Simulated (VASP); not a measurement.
Given:

```yaml
crystal:
  lattice:
    - [3.77750, 0.00000, 0.00000]
    - [0.00000, 3.77750, 0.00000]
    - [0.00000, 0.00000, 3.77750]
  atoms:
    - { symbol: Cu, position: [0.00000, 0.50000, 0.50000] }
    - { symbol: Cu, position: [0.50000, 0.00000, 0.48015] }
    - { symbol: Cu, position: [0.50000, 0.50000, 0.00000] }
    - { symbol: Au, position: [0.00000, 0.00000, 0.00000] }
```

All values below come from PBE GGA, VASP's PBE PAW potentials (set 64) (plane waves; VASP 6.6.1). Settings: 480 eV cut-off, 8×8×8 Γ-centred mesh, first-order Methfessel-Paxton smearing of 0.10 eV, potentials Cu Au.

Unless said otherwise, spin-orbit coupling is left out, though it shifts the bands of the heavy elements here.

Task: Predict the energy per atom (σ→0), largest force, band gap (on the k-mesh) with the smallest direct gap where there is one.

Result: 
```yaml
band gap (on the k-mesh): none (metal, semimetal or under 0.01 eV)
energy per atom (σ→0): -3.640 eV/atom
largest_force: 0.01878 Ry/bohr
```

The absolute energy has meaning only against runs of the same code, potentials and settings.

The compound is Cu3Au in the L1_2 structure. This cell was strained or had an atom moved on purpose.
